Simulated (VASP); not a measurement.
# CoP2 (P-3m1) in VASP: single point with PBEsol

Aim: the single point of CoP2 with PBEsol.

Program: VASP 6.6.1. These are calculated values, not measurements. Logs are shortened: lines on timing, memory, paths and dates and some standing lists are left out, and cuts for length are marked.

## Step 1: Starting point

Symmetry: P-3m1, No. 164, trigonal system. Conventional cell: a = 3.015 Å, b = 3.015 Å, c = 4.606 Å, α = 90.00°, β = 90.00°, γ = 120.00°. Co (site symmetry -3m) has 6 P at 2.26 Å as nearest neighbours. P (site symmetry 3m) is surrounded by 3 Co at 2.26 Å and 3 P at 2.44 Å.

The cell comes from a database or a generator and needn't be the stable form of this composition.

## Step 2: Single point, PBEsol, collinear spin, typed start

INCAR reads:

```
SYSTEM = CoP2
PREC = Accurate ; ENCUT = 520
EDIFF = 1E-7 ; ISMEAR = 0
SIGMA = 0.05 ; LREAL = .False.
LASPH = .True. ; NELM = 150
ALGO = Normal ; ISIF = 2
LWAVE = .False. ; LCHARG = .True.
ISPIN = 2 ; MAGMOM = 1.5 0 0
LORBIT = 11 ; LMAXMIX = 4
GGA = PS ; LELF = .True.
LVHAR = .True. ; NBANDS = 20
```

KPOINTS reads:

```
regular mesh
0
Gamma
  12 12 6
  0 0 0
```

POSCAR reads:

```
CoP2
1.0
    3.0149903132      0.0000000000      0.0000000000
   -1.5074951566      2.6110582034      0.0000000000
    0.0000000000      0.0000000000      4.6062713996
Co P
1 2
Direct
    0.0000000000      0.0000000000      0.0000000000
    0.3333333333      0.6666666667      0.3137437460
    0.6666666667      0.3333333333      0.6862562540
```

Potentials or basis: VASP PAW PBE potentials, release 64 (Co, P).

Started as:

```bash
$ cat potpaw_PBE.64/Co/POTCAR potpaw_PBE.64/P/POTCAR > POTCAR
$ mpirun -np 1 vasp_std > vasp.out
```

OUTCAR:

```text
SYSTEM = CoP2
   PREC = Accurate
   ENCUT = 520
   EDIFF = 1E-7
   ISMEAR = 0
   LREAL = .False.
   LASPH = .True.
   NELM = 150
   ISIF = 2
   ISPIN = 2
   LORBIT = 11
   GGA = PS

 ion  position               nearest neighbor table
   1  0.000  0.000  0.000-   2 2.26   3 2.26   3 2.26   2 2.26   3 2.26   2 2.26
   2  0.333  0.667  0.314-   1 2.26   1 2.26   1 2.26   3 2.44   3 2.44   3 2.44
   3  0.667  0.333  0.686-   1 2.26   1 2.26   1 2.26   2 2.44   2 2.44   2 2.44

  LATTYP: Found a hexagonal cell.
 ALAT       =     3.0149903132
 C/A-ratio  =     1.5277897841

  Lattice vectors:

 A1 = (   3.0149903132,   0.0000000000,   0.0000000000)
 A2 = (  -1.5074951566,   2.6110582034,   0.0000000000)
 A3 = (   0.0000000000,   0.0000000000,   4.6062713996)

Analysis of symmetry for initial positions (statically):
=====================================================================
 Subroutine PRICEL returns:
 Original cell was already a primitive cell.

 Routine SETGRP: Setting up the symmetry group for a
 hexagonal supercell.

 Subroutine GETGRP returns: Found 12 space group operations
 (whereof 12 operations were pure point group operations)
 out of a pool of 24 trial point group operations.

The static configuration has the point symmetry D_3d.

Analysis of symmetry for dynamics (positions and initial velocities):
=====================================================================
 Subroutine PRICEL returns:
 Original cell was already a primitive cell.

 Routine SETGRP: Setting up the symmetry group for a
 hexagonal supercell.

 Subroutine GETGRP returns: Found 12 space group operations
 (whereof 12 operations were pure point group operations)
 out of a pool of 24 trial point group operations.

The dynamic configuration has the point symmetry D_3d.

Analysis of structural, dynamic, and magnetic symmetry:
=====================================================================
 Subroutine PRICEL returns:
 Original cell was already a primitive cell.

 Routine SETGRP: Setting up the symmetry group for a
 hexagonal supercell.

 Subroutine GETGRP returns: Found 12 space group operations
 (whereof 12 operations were pure point group operations)
 out of a pool of 24 trial point group operations.

The overall configuration has the point symmetry D_3d.

 Subroutine INISYM returns: Found 12 space group operations
 (whereof 12 operations are pure point group operations),
 and found     1 'primitive' translations

----------------------------------------------------------------------------------------

                                     Primitive cell

  volume of cell :      36.2620

  direct lattice vectors                    reciprocal lattice vectors
     3.014990313  0.000000000  0.000000000     0.331676024  0.191493242  0.000000000
    -1.507495157  2.611058203  0.000000000     0.000000000  0.382986484  0.000000000
     0.000000000  0.000000000  4.606271400     0.000000000  0.000000000  0.217095328

  length of vectors
     3.014990313  3.014990313  4.606271400     0.382986484  0.382986484  0.217095328

  position of ions in fractional coordinates (direct lattice)
     0.000000000  0.000000000  0.000000000
     0.333333333  0.666666667  0.313743746
     0.666666667  0.333333333  0.686256254

  ion indices of the primitive-cell ions
   primitive index   ion index
                 1           1
                 2           2
                 3           3

----------------------------------------------------------------------------------------

 KPOINTS: regular mesh

Automatic generation of k-mesh.
 Grid dimensions read from file:
 generate k-points for:   12   12    6

 Generating k-lattice:

  Cartesian coordinates                     Fractional coordinates (reciprocal lattice)
     0.027639669  0.015957770  0.000000000     0.083333333  0.000000000  0.000000000
     0.000000000  0.031915540  0.000000000     0.000000000  0.083333333  0.000000000
     0.000000000  0.000000000  0.036182555     0.000000000  0.000000000  0.166666667

  Length of vectors
     0.031915540  0.031915540  0.036182555

  Shift w.r.t. Gamma in fractional coordinates (k-lattice)
     0.000000000  0.000000000  0.000000000

 Subroutine IBZKPT returns following result:
 ===========================================

 Found    100 irreducible k-points:

 Following reciprocal coordinates:
            Coordinates               Weight
  0.000000  0.000000  0.000000      1.000000
  0.083333  0.000000  0.000000      6.000000
  0.166667  0.000000  0.000000      6.000000
  0.250000  0.000000  0.000000      6.000000
  0.333333  0.000000  0.000000      6.000000
  0.416667  0.000000  0.000000      6.000000
[... 16 lines left out ...]
  0.166667  0.000000  0.166667      6.000000
  0.000000  0.166667  0.166667      6.000000
 [... further k-points ...]
   k-points           NKPTS =    100   k-points in BZ     NKDIM =    100   number of bands    NBANDS=     20
   number of dos      NEDOS =    301   number of ions     NIONS =      3
   total plane-waves  NPLWV =  20736
   dimension x,y,z NGX =    24 NGY =   24 NGZ =   36
   dimension x,y,z NGXF=    48 NGYF=   48 NGZF=   72
   ions per type =               1   2
   NGX,Y,Z   is equivalent  to a cutoff of  13.23, 13.23, 12.99 a.u.
   NGXF,Y,Z  is equivalent  to a cutoff of  26.47, 26.47, 25.99 a.u.
 SYSTEM =  CoP2
   PREC   = accura    normal or accurate (medium, high low for compatibility)
   ISTART =      0    job   : 0-new  1-cont  2-samecut
   ICHARG =      2    charge: 1-file 2-atom 10-const
   ISPIN  =      2    spin polarized calculation?
   LNONCOLLINEAR =      F non collinear calculations
   LSORBIT =      F    spin-orbit coupling
   LASPH  =      T    aspherical Exc in radial PAW
   ENCUT  =  520.0 eV  38.22 Ry    6.18 a.u.   5.61  5.61  8.56*2*pi/ulx,y,z
   NELM   =    150;   NELMIN=  2; NELMDL= -5     # of ELM steps
   EDIFF  = 0.1E-06   stopping-criterion for ELM
   LREAL  =      F    real-space projection
   EDIFFG = 0.1E-05   stopping-criterion for IOM
   NSW    =      0    number of steps for IOM
   IBRION =     -1    ionic relax: 0-MD 1-quasi-New 2-CG
   NFREE  =      0    steps in history (QN), initial steepest desc. (CG)
   ISIF   =      2    stress and relaxation
   ISYM   =      2    0-nonsym 1-usesym 2-fastsym
   POTIM  = 0.5000    time-step for ionic-motion
   TEBEG  =    0.0;   TEEND  =   0.0 temperature during run
   PSTRESS=    0.0 pullay stress
   NELECT =      19.0000    total number of electrons
   NUPDOWN=      -1.0000    fix difference up-down
   EMIN   =  10.00;   EMAX   =-10.00  energy-range for DOS
   EFERMI =   0.00;   METHOD = LEGACY
   ISMEAR =     0;   SIGMA  =   0.05  broadening in eV -4-tet -1-fermi 0-gaus
   EFERMI_NEDOS =   21; number of points for ismear=-14 and -15
   IALGO  =     38    algorithm
   IMIX   =      4    mixing-type and parameters
     AMIX     =   0.40;   BMIX     =  1.00
     AMIX_MAG =   1.60;   BMIX_MAG =  1.00
  volume/ion in A,a.u.               =      12.09        81.57
  Fermi-wavevector in a.u.,A,eV,Ry     =   1.319802  2.494064 23.699671  1.741877
  Thomas-Fermi vector in A             =   2.449674
   LORBIT       =     11    0 simple, 1 ext, 2 COOP (PROOUT), +10 PAW based schemes
   GGA     = PS    functional components
   LHFCALC =     F    Hartree Fock is set to
   AEXX    =    0.0000 exact exchange contribution
   IVDW    =     0    specifies the selected vdW correction
   LEPSILON=     F    determine dielectric tensor
   LRPA    =     F    only Hartree local field effects (RPA)
 spin polarized calculation
 Gauss-broadening in eV      SIGMA  =   0.05
  energy-cutoff  :      520.00
  volume of cell :       36.26
 maximum number of plane-waves:      1007
 NGX is ok and might be reduce to    24
   NGX = 11   NGY = 11   NGZ = 17

 number of electron      19.0000012 magnetization      -0.0008374

 number of electron      19.0000012 magnetization       0.0000339

 Free energy of the ion-electron system (eV)
  ---------------------------------------------------
  ext. energy  EPLUGINS =         0.00000000
  ---------------------------------------------------
  free energy    TOTEN  =       -20.01485996 eV

  energy without entropy =      -20.01261971  energy(sigma->0) =      -20.01373983

 E-fermi :  10.8712     XC(G=0): -12.4721

 val. band max:       10.8641361537   @ k =   0.0833   0.0833   0.1667
 cond. band min:      10.8747146084   @ k =  -0.0833   0.3333   0.1667
 fundamental gap:      0.0105784547
 Fermi energy:        10.8712013569

 spin component 1

 k-point     1 :       0.0000    0.0000    0.0000
  band No.  band energies     occupation
      1      -5.0809      1.00000
      2       1.0783      1.00000
      3       3.1476      1.00000
      4       7.9946      1.00000
      5       7.9946      1.00000
      6       9.2661      1.00000
[... 12 lines left out ...]
     19      23.4327      0.00000
     20      24.1338      0.00000

 k-point     2 :       0.0833    0.0000    0.0000
  band No.  band energies     occupation
      1      -4.9401      1.00000
      2       1.1592      1.00000
      3       3.2900      1.00000
      4       7.8515      1.00000
      5       8.0268      1.00000
      6       9.1829      1.00000
[... 12 lines left out ...]
     19      23.2663      0.00000
     20      24.2293      0.00000
[... 465 lines left out ...]
      3       4.7956      1.00000
      4       7.3466      1.00000
      5       8.2128      1.00000
      6       8.9170      1.00000
[... 12 lines left out ...]
     19      22.4914      0.00000
     20      24.7947      0.00000

 k-point    24 :       0.0000    0.1667    0.1667
  band No.  band energies     occupation
      1      -4.3852      1.00000
      2       0.4986      1.00000
      3       4.7311      1.00000
      4       7.5376      1.00000
      5       7.9984      1.00000
      6       8.5191      1.00000
[... 12 lines left out ...]
     19      23.4662      0.00000
     20      24.4036      0.00000

 [... further k-points ...]

 spin component 2

 k-point     1 :       0.0000    0.0000    0.0000
  band No.  band energies     occupation
      1      -5.0809      1.00000
      2       1.0783      1.00000
      3       3.1476      1.00000
      4       7.9947      1.00000
      5       7.9947      1.00000
      6       9.2662      1.00000
[... 12 lines left out ...]
     19      23.4327      0.00000
     20      24.1338      0.00000

 k-point     2 :       0.0833    0.0000    0.0000
  band No.  band energies     occupation
      1      -4.9401      1.00000
      2       1.1592      1.00000
      3       3.2900      1.00000
      4       7.8516      1.00000
      5       8.0268      1.00000
      6       9.1829      1.00000
[... 12 lines left out ...]
     19      23.2663      0.00000
     20      24.2293      0.00000
[... 465 lines left out ...]
      3       4.7956      1.00000
      4       7.3466      1.00000
      5       8.2128      1.00000
      6       8.9171      1.00000
[... 12 lines left out ...]
     19      22.4914      0.00000
     20      24.7947      0.00000

 k-point    24 :       0.0000    0.1667    0.1667
  band No.  band energies     occupation
      1      -4.3852      1.00000
      2       0.4986      1.00000
      3       4.7311      1.00000
      4       7.5376      1.00000
      5       7.9984      1.00000
      6       8.5191      1.00000
[... 12 lines left out ...]
     19      23.4662      0.00000
     20      24.4036      0.00000

 [... further k-points ...]

------------------------ aborting loop because EDIFF is reached ----------------------------------------

  FORCE on cell =-STRESS in cart. coord.  units (eV):
  Direction    XX          YY          ZZ          XY          YZ          ZX
  --------------------------------------------------------------------------------------
  -------------------------------------------------------------------------------------
  Total        0.0041634      0.0041634      0.0226194      0.0000000      0.0000000      0.0000000
  in kB        0.1839516      0.1839516      0.9994001      0.0000000      0.0000000      0.0000000
  external PRESSURE =       0.4557677 kB  Pullay stress =       0.0000000 kB

 VOLUME and BASIS-vectors are now :
 -----------------------------------------------------------------------------
  energy-cutoff  :      520.00
  volume of cell :       36.26
      direct lattice vectors                 reciprocal lattice vectors
     3.014990313  0.000000000  0.000000000     0.331676024  0.191493242  0.000000000
    -1.507495157  2.611058203  0.000000000     0.000000000  0.382986484  0.000000000
     0.000000000  0.000000000  4.606271400     0.000000000  0.000000000  0.217095328

 POSITION                                       TOTAL-FORCE (eV/Angst)
 -----------------------------------------------------------------------------------
      0.00000      0.00000      0.00000         0.000000      0.000000      0.000000
     -0.00000      1.74071      1.44519         0.000000      0.000000      0.016939
      1.50750      0.87035      3.16108        -0.000000     -0.000000     -0.016939
 -----------------------------------------------------------------------------------
    total drift:                               -0.000000      0.000000     -0.000000

  FREE ENERGIE OF THE ION-ELECTRON SYSTEM (eV)
  ---------------------------------------------------
  free  energy   TOTEN  =       -20.0148599583 eV

  energy  without entropy=      -20.0126197059  energy(sigma->0) =      -20.01373983

 total charge

# of ion       s       p       d       tot
------------------------------------------
    1        0.468   0.606   7.571   8.645
    2        1.059   1.354   0.000   2.413
    3        1.059   1.354   0.000   2.413
--------------------------------------------------
tot          2.585   3.314   7.571  13.471

 magnetization (x)

# of ion       s       p       d       tot
------------------------------------------
    1        0.000   0.000   0.000   0.000
    2       -0.000  -0.000   0.000  -0.000
    3       -0.000  -0.000   0.000  -0.000
--------------------------------------------------
tot         -0.000  -0.000   0.000   0.000
```

Wall time 53 s (1 thread of Intel Xeon 6975P-C (Granite Rapids), shared host); peak memory 0.25 GiB.

What came out:

| Property | Result |
| --- | --- |
| Free energy | -20.0149 eV |
| Pressure | 0.0 GPa |
| Largest force | 0.017 eV/Å |
| Band gap on the k mesh | none (metal or under the smearing width) |
| Net moment | 0.00 μB per cell |
| Valence electrons inside the program's atomic spheres | Co 8.64; P 2.41 |

Forces on the atoms (eV/Å):
```
Co   0.000  0.000  0.000
P    0.000  0.000  0.017
P    0.000  0.000 -0.017
```

Levels at points of the mesh, in eV from the Fermi level:
Spin up:
| k point | band 7 | band 8 | band 9 | band 10 | band 11 | band 12 |
| --- | --- | --- | --- | --- | --- | --- |
| (0.00, 0.00, 0.00) | -1.61 | -1.51 | 2.55 | 2.55 | 3.51 | 3.51 |
| (0.50, 0.00, 0.00) | -2.75 | -1.76 | -1.24 | -0.75 | 0.48 | 1.35 |
| (0.00, 0.00, 0.50) | -1.66 | -1.66 | 1.60 | 1.60 | 3.44 | 5.32 |
| (0.50, 0.00, 0.50) | -2.20 | -0.76 | -0.15 | 0.89 | 1.49 | 1.56 |
Spin down:
| k point | band 5 | band 6 | band 7 | band 8 | band 9 | band 10 | band 11 | band 12 | band 13 | band 14 |
| --- | --- | --- | --- | --- | --- | --- | --- | --- | --- | --- |
| (0.00, 0.00, 0.00) | -2.88 | -1.61 | -1.61 | -1.51 | 2.55 | 2.55 | 3.51 | 3.51 | 6.04 | 6.76 |
| (0.50, 0.00, 0.00) | -3.53 | -2.76 | -2.75 | -1.76 | -1.24 | -0.75 | 0.48 | 1.35 | 4.80 | 5.47 |
| (0.00, 0.00, 0.50) | -2.79 | -2.40 | -1.66 | -1.66 | 1.60 | 1.60 | 3.44 | 5.32 | 5.32 | 7.07 |
| (0.50, 0.00, 0.50) | -3.50 | -3.22 | -2.20 | -0.76 | -0.15 | 0.89 | 1.49 | 1.56 | 4.45 | 5.09 |

Caveat: the starting moments collapsed, and a magnetic state may lie lower; the PAW data sets were made with another functional, which shifts forces and pressure a little.
